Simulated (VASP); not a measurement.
OSZICAR of a VASP run on La36O53:

**OSZICAR**
```
...
RMM:  20    -0.742059548905E+03   -0.40000E-01   -0.43707E-01  1538   0.894E-01    0.681E-01
RMM:  21    -0.742103727988E+03   -0.44179E-01   -0.51448E-01  1527   0.783E-01    0.800E-01
RMM:  22    -0.742135537041E+03   -0.31809E-01   -0.34691E-01  1470   0.756E-01    0.957E-01
RMM:  23    -0.742169734240E+03   -0.34197E-01   -0.40100E-01  1474   0.694E-01    0.106E+00
RMM:  24    -0.742188708308E+03   -0.18974E-01   -0.26769E-01  1471   0.646E-01    0.109E+00
RMM:  25    -0.742224502646E+03   -0.35794E-01   -0.33966E-01  1480   0.641E-01    0.125E+00
RMM:  26    -0.742249907954E+03   -0.25405E-01   -0.23126E-01  1495   0.618E-01    0.138E+00
RMM:  27    -0.742272204810E+03   -0.22297E-01   -0.26688E-01  1483   0.559E-01    0.145E+00
RMM:  28    -0.742289955644E+03   -0.17751E-01   -0.18849E-01  1455   0.536E-01    0.153E+00
RMM:  29    -0.742308404878E+03   -0.18449E-01   -0.21558E-01  1462   0.502E-01    0.158E+00
RMM:  30    -0.742316584235E+03   -0.81794E-02   -0.15058E-01  1483   0.474E-01    0.157E+00
RMM:  31    -0.742330869452E+03   -0.14285E-01   -0.17434E-01  1468   0.444E-01    0.161E+00
RMM:  32    -0.742338916933E+03   -0.80475E-02   -0.12360E-01  1457   0.423E-01    0.162E+00
RMM:  33    -0.742350591489E+03   -0.11675E-01   -0.14255E-01  1439   0.401E-01    0.165E+00
RMM:  34    -0.742358124418E+03   -0.75329E-02   -0.10268E-01  1434   0.382E-01    0.168E+00
RMM:  35    -0.742367069841E+03   -0.89454E-02   -0.11711E-01  1448   0.363E-01    0.170E+00
RMM:  36    -0.742374142062E+03   -0.70722E-02   -0.85790E-02  1425   0.346E-01    0.171E+00
RMM:  37    -0.742380731558E+03   -0.65895E-02   -0.96229E-02  1435   0.329E-01    0.173E+00
RMM:  38    -0.742385951451E+03   -0.52199E-02   -0.71638E-02  1429   0.313E-01    0.174E+00
RMM:  39    -0.742392348497E+03   -0.63970E-02   -0.79658E-02  1411   0.299E-01    0.176E+00
RMM:  40    -0.742398245786E+03   -0.58973E-02   -0.60472E-02  1411   0.287E-01    0.179E+00
RMM:  41    -0.742402434080E+03   -0.41883E-02   -0.65774E-02  1416   0.272E-01    0.180E+00
RMM:  42    -0.742402939431E+03   -0.50535E-03   -0.50624E-02  1442   0.264E-01    0.178E+00
RMM:  43    -0.742403995659E+03   -0.10562E-02   -0.54153E-02  1439   0.253E-01    0.176E+00
RMM:  44    -0.742406990721E+03   -0.29951E-02   -0.42151E-02  1408   0.236E-01    0.177E+00
RMM:  45    -0.742410736202E+03   -0.37455E-02   -0.44562E-02  1403   0.224E-01    0.177E+00
RMM:  46    -0.742413513132E+03   -0.27769E-02   -0.35497E-02  1399   0.213E-01    0.178E+00
RMM:  47    -0.742415623465E+03   -0.21103E-02   -0.36989E-02  1395   0.203E-01    0.179E+00
RMM:  48    -0.742415330831E+03    0.29263E-03   -0.30023E-02  1411   0.198E-01    0.177E+00
RMM:  49    -0.742412997815E+03    0.23330E-02   -0.31226E-02  1423   0.200E-01    0.173E+00
RMM:  50    -0.742408977682E+03    0.40201E-02   -0.27470E-02  1442   0.202E-01    0.166E+00
RMM:  51    -0.742404378352E+03    0.45993E-02   -0.27837E-02  1474   0.202E-01    0.158E+00
RMM:  52    -0.742405322262E+03   -0.94391E-03   -0.21635E-02  1362   0.161E-01    0.157E+00
RMM:  53    -0.742406092319E+03   -0.77006E-03   -0.20634E-02  1330   0.152E-01    0.156E+00
RMM:  54    -0.742404201309E+03    0.18910E-02   -0.19532E-02  1415   0.157E-01    0.153E+00
RMM:  55    -0.742400186959E+03    0.40144E-02   -0.19923E-02  1445   0.173E-01    0.146E+00
RMM:  56    -0.742397208005E+03    0.29790E-02   -0.20037E-02  1437   0.165E-01    0.141E+00
RMM:  57    -0.742398087008E+03   -0.87900E-03   -0.12719E-02  1232   0.121E-01    0.140E+00
RMM:  58    -0.742399182919E+03   -0.10959E-02   -0.13273E-02  1158   0.110E-01    0.140E+00
RMM:  59    -0.742400030919E+03   -0.84800E-03   -0.98830E-03  1119   0.101E-01    0.140E+00
RMM:  60    -0.742400923253E+03   -0.89233E-03   -0.10618E-02  1098   0.961E-02    0.141E+00
RMM:  61    -0.742398828600E+03    0.20947E-02   -0.90108E-03  1394   0.113E-01    0.136E+00
RMM:  62    -0.742399555400E+03   -0.72680E-03   -0.86207E-03  1130   0.898E-02    0.136E+00
RMM:  63    -0.742400379525E+03   -0.82413E-03   -0.68942E-03  1078   0.857E-02    0.137E+00
RMM:  64    -0.742400887294E+03   -0.50777E-03   -0.70814E-03  1031   0.802E-02    0.137E+00
RMM:  65    -0.742401340466E+03   -0.45317E-03   -0.58053E-03   999   0.781E-02    0.138E+00
RMM:  66    -0.742400286812E+03    0.10537E-02   -0.61973E-03  1193   0.869E-02    0.135E+00
RMM:  67    -0.742400314167E+03   -0.27355E-04   -0.48422E-03  1028   0.787E-02    0.135E+00
RMM:  68    -0.742400352874E+03   -0.38708E-04   -0.50715E-03  1077   0.744E-02    0.135E+00
RMM:  69    -0.742400657816E+03   -0.30494E-03   -0.40594E-03   968   0.730E-02    0.135E+00
RMM:  70    -0.742400942205E+03   -0.28439E-03   -0.42297E-03   950   0.684E-02    0.135E+00
RMM:  71    -0.742395783107E+03    0.51591E-02   -0.10434E-02  1474   0.157E-01    0.128E+00
RMM:  72    -0.742396754444E+03   -0.97134E-03   -0.34160E-03  1124   0.718E-02    0.130E+00
RMM:  73    -0.742397869744E+03   -0.11153E-02   -0.34680E-03   961   0.632E-02    0.132E+00
RMM:  74    -0.742398569765E+03   -0.70002E-03   -0.24940E-03  1051   0.573E-02    0.133E+00
RMM:  75    -0.742399091635E+03   -0.52187E-03   -0.28709E-03   900   0.543E-02    0.134E+00
RMM:  76    -0.742395789512E+03    0.33021E-02   -0.40164E-03  1466   0.107E-01    0.129E+00
RMM:  77    -0.742396424340E+03   -0.63483E-03   -0.30062E-03  1023   0.524E-02    0.131E+00
RMM:  78    -0.742396877003E+03   -0.45266E-03   -0.16798E-03   804   0.470E-02    0.132E+00
RMM:  79    -0.742397361729E+03   -0.48473E-03   -0.22891E-03   809   0.444E-02    0.134E+00
RMM:  80    -0.742397308898E+03    0.52832E-04   -0.15445E-03  1062   0.541E-02    0.136E+00
RMM:  81    -0.742393058578E+03    0.42503E-02   -0.12199E-02  1560   0.169E-01    0.135E+00
RMM:  82    -0.742393342380E+03   -0.28380E-03   -0.24763E-03  1019   0.519E-02    0.136E+00
RMM:  83    -0.742393263434E+03    0.78945E-04   -0.14371E-03   907   0.404E-02    0.135E+00
RMM:  84    -0.742392770809E+03    0.49263E-03   -0.11979E-03   831   0.356E-02    0.133E+00
RMM:  85    -0.742391816032E+03    0.95478E-03   -0.14099E-03  1062   0.491E-02    0.128E+00
RMM:  86    -0.742389145010E+03    0.26710E-02   -0.19582E-03  1541   0.721E-02    0.118E+00
RMM:  87    -0.742389194409E+03   -0.49399E-04   -0.93084E-04  1143   0.438E-02    0.117E+00
RMM:  88    -0.742388048246E+03    0.11462E-02   -0.10370E-03  1338   0.503E-02    0.109E+00
RMM:  89    -0.742388283162E+03   -0.23492E-03   -0.60624E-04   846   0.271E-02    0.111E+00
RMM:  90    -0.742388485393E+03   -0.20223E-03   -0.58837E-04   687   0.276E-02    0.112E+00
RMM:  91    -0.742380331195E+03    0.81542E-02   -0.25584E-02  1566   0.400E-01    0.297E-01
RMM:  92    -0.742380370660E+03   -0.39464E-04   -0.32844E-03  1445   0.770E-02    0.305E-01
RMM:  93    -0.742380373336E+03   -0.26764E-05   -0.92231E-04  1238   0.495E-02    0.311E-01
RMM:  94    -0.742380349426E+03    0.23910E-04   -0.80098E-04  1189   0.405E-02    0.314E-01
RMM:  95    -0.742380172000E+03    0.17743E-03   -0.14590E-03  1460   0.809E-02    0.328E-01
RMM:  96    -0.742380223442E+03   -0.51442E-04   -0.31420E-03  1510   0.910E-02    0.362E-01
RMM:  97    -0.742379898315E+03    0.32513E-03   -0.31466E-03  1566   0.879E-02    0.385E-01
RMM:  98    -0.742379840261E+03    0.58054E-04   -0.94575E-04  1021   0.400E-02    0.371E-01
RMM:  99    -0.742379690409E+03    0.14985E-03   -0.31640E-04   895   0.318E-02    0.348E-01
RMM: 100    -0.742379593780E+03    0.96629E-04   -0.26565E-04   902   0.277E-02
   1 F= -.74237959E+03 E0= -.74237959E+03  d E =-.742380E+03
       N       E                     dE             d eps       ncg     rms          rms(c)
DAV:   1    -0.742378599587E+03    0.10908E-02   -0.41987E-01  1120   0.115E+00    0.377E-01
RMM:   2    -0.742379247724E+03   -0.64814E-03   -0.25907E-02  1122   0.542E-01    0.209E-01
RMM:   3    -0.742379879073E+03   -0.63135E-03   -0.11177E-02  1258   0.172E-01    0.109E-01
RMM:   4    -0.742379828245E+03    0.50828E-04   -0.22059E-03  1321   0.870E-02    0.402E-02
RMM:   5    -0.742379866023E+03   -0.37778E-04   -0.54159E-04  1423   0.353E-02    0.242E-02
RMM:   6    -0.742379897924E+03   -0.31901E-04   -0.56952E-04  1260   0.398E-02    0.237E-02
RMM:   7    -0.742379889951E+03    0.79733E-05   -0.13573E-04  1065   0.232E-02    0.120E-02
RMM:   8    -0.742379897135E+03   -0.71845E-05   -0.14505E-04   978   0.232E-02    0.366E-03
RMM:   9    -0.742379902661E+03   -0.55255E-05   -0.69828E-05   794   0.195E-02
   2 F= -.74237990E+03 E0= -.74237990E+03  d E =-.308881E-03
       N       E                     dE             d eps       ncg     rms          rms(c)
DAV:   1    -0.742379915894E+03   -0.18759E-04   -0.37955E-03  1224   0.110E-01    0.158E-02
RMM:   2    -0.742379928860E+03   -0.12966E-04   -0.19384E-04   963   0.582E-02    0.650E-03
RMM:   3    -0.742379940767E+03   -0.11906E-04   -0.13160E-04   947   0.240E-02    0.619E-03
RMM:   4    -0.742379942569E+03   -0.18023E-05   -0.28597E-05   594   0.166E-02
   3 F= -.74237994E+03 E0= -.74237994E+03  d E =-.348789E-03
       N       E                     dE             d eps       ncg     rms          rms(c)
DAV:   1    -0.742379043685E+03    0.89708E-03   -0.29492E-01  1048   0.891E-01    0.903E-02
RMM:   2    -0.742380230734E+03   -0.11870E-02   -0.12691E-02  1081   0.404E-01    0.289E-02
RMM:   3    -0.742380681862E+03   -0.45113E-03   -0.43269E-03  1238   0.120E-01    0.354E-02
RMM:   4    -0.742380727442E+03   -0.45580E-04   -0.63974E-04  1232   0.375E-02    0.342E-02
RMM:   5    -0.742380709224E+03    0.18218E-04   -0.17525E-04  1050   0.257E-02    0.215E-02
RMM:   6    -0.742380738563E+03   -0.29339E-04   -0.43502E-04  1174   0.391E-02    0.197E-02
RMM:   7    -0.742380719537E+03    0.19026E-04   -0.57409E-05   714   0.162E-02    0.126E-02
RMM:   8    -0.742380718092E+03    0.14453E-05   -0.11825E-04   889   0.251E-02    0.610E-03
RMM:   9    -0.742380720765E+03   -0.26734E-05   -0.39921E-05   625   0.153E-02
   4 F= -.74238072E+03 E0= -.74238072E+03  d E =-.778196E-03
```

Q: Which electronic solver shows in the log?

A: Blocked Davidson (DAV) opens each ionic step, and RMM-DIIS (RMM) then takes over. The INCAR had ALGO = Fast.

Q: Can the final energy be trusted as converged?

A: Yes, for the last geometry: its electronic loop met EDIFF and its forces met EDIFFG. The first ionic step did not converge: it ran out of electronic steps at NELM, so its energy and forces are less reliable. It stopped with EDIFF = 1E-5, NELM = 100, NSW = 120 and EDIFFG = -0.03 after 4 ionic steps (PBE GGA, plane waves, VASP's PBE PAW potentials (set 64)).  The supercell is sampled at Γ alone, which is coarse: total energies, pressure and levels can be off, energies of defects by several tenths of an eV.

The cell is a supercell of hexagonal La2O3 (P-3m1) with one oxygen atom removed, a neutral oxygen vacancy. The run is not spin-polarised, so no state with unpaired spins was tried.
